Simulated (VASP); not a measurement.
# Nb3Ga: which input changes matter, part 2 of 3

Aim: change the input of a sound run on Nb3Ga piece by piece and see what each change does. All runs use PBEsol. The start is a cell from a database of measured crystal structures.

VASP 6.6.1; PBEsol; plane waves and PAW (Nb_sv, Ga_d).

Still holding for the runs below: The k-mesh is coarse for a metal.

So far. Step 2 (Reference run): The pressure is -4.76 GPa and the largest force 0.000 eV/Å, so the cell is not at a minimum at these settings.

## 4. Total energy, forces and stress (PBEsol), changed input

This run is made with a changed input; what comes of it follows.

Contents of INCAR:

```
SYSTEM = Nb3Ga
PREC = Accurate
ENCUT = 400
EDIFF = 1E-06
NELM = 50
ISMEAR = -1
SIGMA = 0.05
LREAL = .FALSE.
ALGO = Damped
GGA = PS
NBANDS = 64
LASPH = .TRUE.
LORBIT = 11
LWAVE = .FALSE.
LCHARG = .FALSE.
KPAR = 8
ISIF = 2
TIME = 8
```

Contents of POSCAR:

```
Nb3Ga
1.0
    5.1640000000      0.0000000000      0.0000000000
    0.0000000000      5.1640000000      0.0000000000
    0.0000000000      0.0000000000      5.1640000000
Nb Ga
6 2
Direct
    0.2500000000      0.0000000000      0.5000000000
    0.5000000000      0.7500000000      0.0000000000
    0.7500000000      0.0000000000      0.5000000000
    0.5000000000      0.2500000000      0.0000000000
    0.0000000000      0.5000000000      0.7500000000
    0.0000000000      0.5000000000      0.2500000000
    0.0000000000      0.0000000000      0.0000000000
    0.5000000000      0.5000000000      0.5000000000
```

Contents of KPOINTS:

```
Automatic mesh
0
Gamma
5 5 5
0 0 0
```

PAW data sets: Nb_sv and Ga_d (PBE family, release 64).

Launch:

```sh
> mpirun -np 8 vasp_std
```

What it wrote:

```text
[... set-up lines as in an earlier step ...]
 entering main loop
       N       E                     dE             d eps       ncg     rms           ort
DAV:   1     0.202892591248E+04    0.20289E+04   -0.36815E+04   640   0.202E+03
DAV:   2     0.467638291889E+03   -0.15613E+04   -0.15262E+04   640   0.707E+02
DAV:   3     0.330782221750E+02   -0.43456E+03   -0.41964E+03   640   0.337E+02
DAV:   4    -0.448926953969E+02   -0.77971E+02   -0.75142E+02   640   0.147E+02
[...]
DMP:  48     0.150564838302E+04   -0.27244E+03   -0.25252E+04   640   0.226E+03  -0.268E+03
DMP:  49     0.132626177949E+04   -0.17939E+03   -0.15291E+04   640   0.147E+03  -0.133E+03
DMP:  50     0.114433116832E+04   -0.18193E+03   -0.12601E+04   640   0.999E+02  -0.173E+03
 final diagonalization occupied
 -----------------------------------------------------------------------------
|                                                                             |
|           W    W    AA    RRRRR   N    N  II  N    N   GGGG   !!!           |
|           W    W   A  A   R    R  NN   N  II  NN   N  G    G  !!!           |
|           W    W  A    A  R    R  N N  N  II  N N  N  G       !!!           |
|           W WW W  AAAAAA  RRRRR   N  N N  II  N  N N  G  GGG   !            |
|           WW  WW  A    A  R   R   N   NN  II  N   NN  G    G                |
|           W    W  A    A  R    R  N    N  II  N    N   GGGG   !!!           |
|                                                                             |
|     The electronic self-consistency was not achieved in the given           |
|     number of steps (NELM). The forces and other quantities evaluated       |
|     might not be reliable so examine the results carefully. If you find     |
|     spurious results, we suggest increasing NELM, if you were close to      |
|     convergence or switching to a different ALGO or adjusting the           |
|     density mixing parameters otherwise.                                    |
|                                                                             |
 -----------------------------------------------------------------------------

   1 F= 0.11443312E+04 E0= 0.11443312E+04  d E =0.000000E+00
```

Run time: 18 s. Hardware: 8 MPI ranks of Intel Xeon 6975P-C (Granite Rapids), shared host; peak memory 2.1 GiB.

Parts of OUTCAR (step 4):

```text
 k-point     1 :       0.0000    0.0000    0.0000
  band No.  band energies     occupation
    ...
     48      15.9441      2.00000
     49      16.5348      2.00000
     50      17.9937      2.00000
     51      18.7081      2.00000
     52      19.9269      2.00000
     53      11.0786      0.00000
     54       1.0922      0.00000
     55      -3.4315      0.00000
     56     -10.0172      0.00000
     57      -9.8714      0.00000
    ...

  Total     -217.8841694   -217.8841694   -217.8841694      0.0000000      0.0000000      0.0000000
  in kB    -2534.9976370  -2534.9976370  -2534.9976370      0.0000000      0.0000000      0.0000000
  external PRESSURE =   -2534.9976370 kB  Pullay stress =       0.0000000 kB

 POSITION                                       TOTAL-FORCE (eV/Angst)
 -----------------------------------------------------------------------------------
      1.29100      0.00000      2.58200         0.000000     -0.000000     -0.000000
      2.58200      3.87300      0.00000         0.000000     -0.000000      0.000000
      3.87300      0.00000      2.58200        -0.000000      0.000000     -0.000000
      2.58200      1.29100      0.00000         0.000000      0.000000      0.000000
      0.00000      2.58200      3.87300         0.000000      0.000000     -0.000000
      0.00000      2.58200      1.29100         0.000000      0.000000      0.000000
      0.00000      0.00000      0.00000        -0.000000      0.000000     -0.000000
      2.58200      2.58200      2.58200        -0.000000      0.000000     -0.000000
 -----------------------------------------------------------------------------------
    total drift:                                0.000000      0.000000     -0.000000

  FREE ENERGIE OF THE ION-ELECTRON SYSTEM (eV)
  ---------------------------------------------------
  free  energy   TOTEN  =      1144.3311683150 eV

  energy  without entropy=     1144.3311683150  energy(sigma->0) =     1144.33116832

[... 9 parts as in an earlier step ...]

[... 10 further parts left out ...]
```

The electronic loop ended without reaching EDIFF, so its numbers are not used.

The fault in the input: damping step far too long (ALGO = "Damped" and TIME = 8.0). Lower TIME to 0.4 or under.

## 5. Self-consistent run (PBEsol), changed input

A single point gives energy, forces and stress at these settings. Some settings are moved from the usual, to see what they do.

Contents of INCAR:

```
SYSTEM = Nb3Ga
PREC = Accurate
ENCUT = 400
EDIFF = 0.001
NELM = 100
ISMEAR = -1
SIGMA = 0.05
LREAL = Auto
ALGO = Normal
GGA = PS
NBANDS = 64
LASPH = .TRUE.
LORBIT = 11
LWAVE = .FALSE.
LCHARG = .FALSE.
KPAR = 8
ISIF = 2
```

POSCAR is that of step 4.

Contents of KPOINTS:

```
Automatic mesh
0
Monkhorst-Pack
5 5 5
0 0 0
```

Launch:

```sh
> mpirun -np 8 vasp_std
```

What it wrote:

```text
[banner, memory and clock lines left out]
running    8 mpi-ranks, on    1 nodes
 distrk:  each k-point on    1 cores,    8 groups
 distr:  one band on    1 cores,    1 groups

 POSCAR found type information on POSCAR NbGa
 POSCAR found :  2 types and       8 ions
 [... a notice as in an earlier step ...]

|                                                                             |
|               ----> ADVICE to this user running VASP <----                  |
|                                                                             |
|     You have a (more or less) 'small supercell' and for smaller cells       |
|     it is recommended to use the reciprocal-space projection scheme!        |
|     The real-space optimization is not efficient for small cells and it     |
|     is also less accurate ...                                               |
|     Therefore, set LREAL=.FALSE. in the INCAR file.                         |
|                                                                             |

 [... a notice as in an earlier step ...]

 LDA part: xc-table for (Slater+PW92), standard interpolation
 POSCAR, INCAR and KPOINTS ok, starting setup
 FFT: planning ... GRIDC
 FFT: planning ... GRID_SOFT
 FFT: planning ... GRID
 WAVECAR not read
 entering main loop
       N       E                     dE             d eps       ncg     rms          rms(c)
DAV:   1     0.143931054878E+04    0.14393E+04   -0.44037E+04  1464   0.193E+03
DAV:   2     0.130572514310E+03   -0.13087E+04   -0.12714E+04  1360   0.718E+02
DAV:   3    -0.539759350021E+02   -0.18455E+03   -0.17706E+03  1752   0.215E+02
DAV:   4    -0.757205060315E+02   -0.21745E+02   -0.21266E+02  1984   0.648E+01
DAV:   5    -0.773187575318E+02   -0.15983E+01   -0.15862E+01  2312   0.152E+01    0.190E+01
DAV:   6    -0.742952124379E+02    0.30235E+01   -0.87635E+00  1736   0.144E+01    0.637E+00
DAV:   7    -0.740327838183E+02    0.26243E+00   -0.21139E+00  2056   0.682E+00    0.264E+00
DAV:   8    -0.740342874741E+02   -0.15037E-02   -0.17770E-01  1840   0.185E+00    0.104E+00
DAV:   9    -0.740358763507E+02   -0.15889E-02   -0.34347E-02  1904   0.103E+00    0.349E-01
DAV:  10    -0.740361833251E+02   -0.30697E-03   -0.64536E-03  1536   0.393E-01
   1 F= -.74036183E+02 E0= -.73987819E+02  d E =-.967292E-01
```

Run time: 9 s. Hardware: 8 MPI ranks; peak memory 1.9 GiB; 67 s of CPU time.

From OUTCAR (step 5):

```text
   NELECT =     104.0000    total number of electrons

 E-fermi :  10.3346

 k-point     1 :       0.0000    0.0000    0.0000
  band No.  band energies     occupation
    ...
     50       9.8568      1.99986
     51       9.8568      1.99986
     52       9.8568      1.99986
     53      10.3117      1.22499
     54      10.3117      1.22499
     55      13.0557      0.00000
     56      13.0563      0.00000
     57      13.0589      0.00000
     58      13.3458      0.00000
     59      14.1597      0.00000
    ...

  Total       -4.8405444     -4.8405444     -4.8405444      0.0000000     -0.0000000     -0.0000000
  in kB      -56.3178527    -56.3178527    -56.3178527      0.0000000     -0.0000000     -0.0000000
  external PRESSURE =     -56.3178527 kB  Pullay stress =       0.0000000 kB

 POSITION                                       TOTAL-FORCE (eV/Angst)
 -----------------------------------------------------------------------------------
      1.29100      0.00000      2.58200         0.000000      0.000000      0.000000
      2.58200      3.87300      0.00000         0.000000     -0.000000      0.000000
      3.87300      0.00000      2.58200        -0.000000     -0.000000      0.000000
      2.58200      1.29100      0.00000        -0.000000      0.000000     -0.000000
      0.00000      2.58200      3.87300         0.000000     -0.000000     -0.000000
      0.00000      2.58200      1.29100        -0.000000      0.000000      0.000000
      0.00000      0.00000      0.00000        -0.000000      0.000000     -0.000000
      2.58200      2.58200      2.58200        -0.000000      0.000000     -0.000000
 -----------------------------------------------------------------------------------
    total drift:                                0.000000      0.000000     -0.000000

  FREE ENERGIE OF THE ION-ELECTRON SYSTEM (eV)
  ---------------------------------------------------
  free  energy   TOTEN  =       -74.0361833251 eV

  energy  without entropy=      -73.9394541280  energy(sigma->0) =      -73.98781873

[... 9 parts as in an earlier step ...]

[... 8 further parts left out ...]
```

The run converged; its settings lie outside those of the reference runs, so its numbers are set aside.

Against the sound run on this cell (reference run) the energy at zero smearing moves by -0.0 meV an atom and the pressure by -0.87 GPa.

Settings moved from the usual: EDIFF = 0.001 and LREAL = Auto.

## 6. Full relaxation (PBEsol), changed input

The start need not lie at this functional's minimum. ISIF = 3 frees volume, shape and positions, and EDIFFG sets the threshold on forces and stress at which the search stops. Some settings are moved from the usual, to see what they do.

Contents of INCAR:

```
SYSTEM = Nb3Ga
PREC = Accurate
ENCUT = 400
EDIFF = 1E-06
NELM = 100
ISMEAR = -1
SIGMA = 0.05
LREAL = .FALSE.
ALGO = Normal
GGA = PS
NBANDS = 64
LASPH = .TRUE.
LORBIT = 11
LWAVE = .FALSE.
LCHARG = .FALSE.
KPAR = 8
IBRION = 2
NSW = 60
ISIF = 3
EDIFFG = -0.01
PSTRESS = 500
POTIM = 0.2
```

POSCAR is that of step 5.

Contents of KPOINTS:

```
Automatic mesh
0
Gamma
5 5 5
0 0 0
```

Launch:

```sh
> mpirun -np 8 vasp_std
```

What it wrote:

```text
[... set-up lines as in an earlier step ...]
 entering main loop
       N       E                     dE             d eps       ncg     rms          rms(c)
[... 13 cycles as in an earlier step ...]
   1 F= -.31060737E+02 E0= -.31012386E+02  d E =-.310607E+02
 curvature:   0.00 expect dE= 0.000E+00 dE for cont linesearch  0.000E+00
 trial: gam= 0.00000 g(F)=  0.194E-49 g(S)=  0.160E+02 ort = 0.000E+00 (trialstep = 0.100E+01)
 search vector abs. value=  0.160E+02
 bond charge predicted
       N       E                     dE             d eps       ncg     rms          rms(c)
DAV:   1    -0.201256790373E+03   -0.12722E+03   -0.36215E+03  1448   0.417E+02    0.129E+02
DAV:   2    -0.821040287534E+02    0.11915E+03   -0.38916E+02  1384   0.352E+02    0.473E+01
DAV:   3    -0.614269829526E+02    0.20677E+02   -0.23850E+02  1536   0.114E+02    0.429E+01
DAV:   4    -0.618928698824E+02   -0.46589E+00   -0.24992E+01  1784   0.401E+01    0.346E+01
DAV:   5    -0.635809299222E+02   -0.16881E+01   -0.68803E+00  2192   0.181E+01    0.483E+00
DAV:   6    -0.634253446924E+02    0.15559E+00   -0.82081E+00  2168   0.136E+01    0.505E+00
DAV:   7    -0.633712060541E+02    0.54139E-01   -0.58771E-01  2064   0.384E+00    0.306E+00
DAV:   8    -0.634076973647E+02   -0.36491E-01   -0.10389E-01  1944   0.171E+00    0.395E+00
DAV:   9    -0.634088523214E+02   -0.11550E-02   -0.13344E-01  1928   0.266E+00    0.151E-01
DAV:  10    -0.634099018999E+02   -0.10496E-02   -0.10687E-02  1960   0.597E-01    0.398E-01
DAV:  11    -0.634098643910E+02    0.37509E-04   -0.17067E-03  2320   0.169E-01    0.198E-01
DAV:  12    -0.634098262640E+02    0.38127E-04   -0.35266E-04  1896   0.117E-01    0.128E-02
DAV:  13    -0.634098225510E+02    0.37130E-05   -0.47687E-05  2160   0.344E-02    0.944E-03
DAV:  14    -0.634098232106E+02   -0.65961E-06   -0.33033E-06  1232   0.112E-02
   2 F= -.33472704E+02 E0= -.33434659E+02  d E =-.241197E+01
[...]
3 F= -.36364290E+02 E0= -.36325080E+02  d E =-.530355E+01
[...]
4 F= -.36364972E+02 E0= -.36325387E+02  d E =-.530424E+01
[...]
5 F= -.36365136E+02 E0= -.36325781E+02  d E =-.163921E-03
 trial-energy change:   -0.000164  1 .order   -0.000168   -0.001071    0.000734
 step:   0.5440(harm=  0.5470)  dis= 0.00000  next Energy=   -36.365287 (dE=-0.315E-03)
 bond charge predicted
       N       E                     dE             d eps       ncg     rms          rms(c)
DAV:   1    -0.710505915991E+02    0.36951E-01   -0.31913E-02  1320   0.143E+00    0.248E-01
DAV:   2    -0.710499445506E+02    0.64705E-03   -0.38638E-03  1608   0.482E-01    0.129E-01
DAV:   3    -0.710496397321E+02    0.30482E-03   -0.16133E-03  1832   0.224E-01    0.755E-02
DAV:   4    -0.710496456546E+02   -0.59224E-05   -0.17534E-04  1696   0.640E-02    0.353E-02
DAV:   5    -0.710496579899E+02   -0.12335E-04   -0.36921E-05  2048   0.193E-02    0.205E-02
DAV:   6    -0.710496670257E+02   -0.90357E-05   -0.11798E-05  1776   0.136E-02    0.657E-03
DAV:   7    -0.710496679088E+02   -0.88316E-06   -0.17386E-06   936   0.878E-03
   6 F= -.36365288E+02 E0= -.36325839E+02  d E =-.315621E-03
 curvature:  -0.27 expect dE=-0.115E-08 dE for cont linesearch -0.115E-08
 trial: gam= 0.00000 g(F)=  0.245E-50 g(S)=  0.420E-08 ort =-0.221E-05 (trialstep = 0.847E+00)
 search vector abs. value=  0.430E-08
 reached required accuracy - stopping structural energy minimisation
```

The job ended after 38 s (8 MPI ranks; peak memory 2.2 GiB).

From OUTCAR (step 6):

```text
   NELECT =     104.0000    total number of electrons

 E-fermi :  13.3978

 k-point     1 :       0.0000    0.0000    0.0000
  band No.  band energies     occupation
    ...
     50      12.7366      2.00000
     51      12.7366      2.00000
     52      12.7366      2.00000
     53      13.3375      1.53911
     54      13.3375      1.53911
     55      16.7878      0.00000
     56      16.7878      0.00000
     57      16.7878      0.00000
     58      17.6903      0.00000
     59      18.2776      0.00000
    ...

  Total       34.6836186     34.6836186     34.6836186     -0.0000000      0.0000000     -0.0000000
  in kB      499.9890204    499.9890204    499.9890204     -0.0000000      0.0000000     -0.0000000
  external PRESSURE =      -0.0109796 kB  Pullay stress =     500.0000000 kB

 POSITION                                       TOTAL-FORCE (eV/Angst)
 -----------------------------------------------------------------------------------
      1.20198      0.00000      2.40397         0.000000      0.000000      0.000000
      2.40397      3.60595     -0.00000         0.000000     -0.000000     -0.000000
      3.60595     -0.00000      2.40397        -0.000000     -0.000000     -0.000000
      2.40397      1.20198     -0.00000        -0.000000     -0.000000      0.000000
      0.00000      2.40397      3.60595        -0.000000     -0.000000      0.000000
      0.00000      2.40397      1.20198        -0.000000      0.000000     -0.000000
      0.00000      4.80793     -0.00000         0.000000     -0.000000      0.000000
      2.40397      2.40397      2.40397         0.000000     -0.000000      0.000000
 -----------------------------------------------------------------------------------
    total drift:                                0.000000      0.000000     -0.000000

  FREE ENERGIE OF THE ION-ELECTRON SYSTEM (eV)
  ---------------------------------------------------
  free  energy   TOTEN  =       -71.0496679088 eV

  energy  without entropy=      -70.9707709213  energy(sigma->0) =      -71.01021942

 reached required accuracy - stopping structural energy minimisation

[... 8 parts as in an earlier step ...]

[... 9 further parts left out ...]
```

CONTCAR:

```
Nb3Ga
   1.00000000000000
     4.8079304008775665   -0.0000000000000000   -0.0000000000000000
     0.0000000000000000    4.8079304008775665   -0.0000000000000000
     0.0000000000000000    0.0000000000000000    4.8079304008775674
  Nb              Ga
     6     2
Direct
     0.2500000000000000    0.0000000000000000    0.5000000000000000
     0.5000000000000000    0.7500000000000000    0.0000000000000000
     0.7500000000000000    0.0000000000000000    0.5000000000000000
     0.5000000000000000    0.2500000000000000    0.0000000000000000
     0.0000000000000000    0.5000000000000000    0.7500000000000000
     0.0000000000000000    0.5000000000000000    0.2500000000000000
     0.0000000000000000    1.0000000000000000    0.0000000000000000
     0.5000000000000000    0.5000000000000000    0.5000000000000000
```

PSTRESS = 500 sets a target pressure of 50 GPa, a physical condition rather than a numerical setting. Under PSTRESS the energies of the steps are enthalpies, with the pressure-volume term. After so large a change of volume the plane waves of the start cell no longer fit, so the final stress carries a basis-set error. The run keeps the 48 symmetry operations of its start, so it cannot find a distortion of lower symmetry.

Relaxation path:

```
step  energy less that of the first step (eV)  largest force (eV/Å)  pressure (GPa)  volume (Å³)
   1                                   0.0000                0.0000           -4.76       137.71
   2                                  -2.4120                0.0000          117.26        95.93
   3                                  -5.3036                0.0000           48.98       111.45
   4                                  -5.3042                0.0000           50.58       110.97
   5                                  -5.3044                0.0000           49.60       111.26
   6                                  -5.3046                0.0000           50.00       111.14
```

```
conventional cell, symmetrised  before  after   change
                         a (Å)   5.164  4.808   -6.9 %
                         b (Å)   5.164  4.808   -6.9 %
                         c (Å)   5.164  4.808   -6.9 %
              volume (Å³/atom)   17.21  13.89  -19.3 %
```

Final coordinates:

```
Nb Ga
1.0
     4.80793    0.00000    0.00000
     0.00000    4.80793    0.00000
     0.00000    0.00000    4.80793
Nb Ga
6 2
Direct
  0.25000 0.00000 0.50000
  0.50000 0.75000 0.00000
  0.75000 0.00000 0.50000
  0.50000 0.25000 0.00000
  0.00000 0.50000 0.75000
  0.00000 0.50000 0.25000
  0.00000 0.00000 0.00000
  0.50000 0.50000 0.50000
```

Numbers from this step:

```yaml
free_energy_toten: -71.0497 eV
energy_at_zero_smearing: -71.0102 eV
enthalpy: -36.37 eV
fermi_energy: 13.40 eV
pressure: 50.00 GPa
scf_cycles_over_all_ionic_steps: 63
```

It ends with forces that vanish by symmetry and a pressure of 50.00 GPa.

[end of part 2 of 3]

[Lines on the potential files, build, host, timing and source positions are cut from VASP's logs without a mark.]

[Logs are printed without paths, hosts, clocks, repeated set-up lines and the standing remarks that a program may print on its own settings, such as how far it seeks lower states.]

[Hosts, paths, dates, database ids (printed as entryN), source tags and the programs' standing remarks are cut or masked in the printed files.]

[A measured line is paired with the nearest computed mode of its activity, which favours agreement.]

[In band tables of VASP the shares of atoms and orbitals are scaled to a sum of 1 inside the atoms' spheres.]
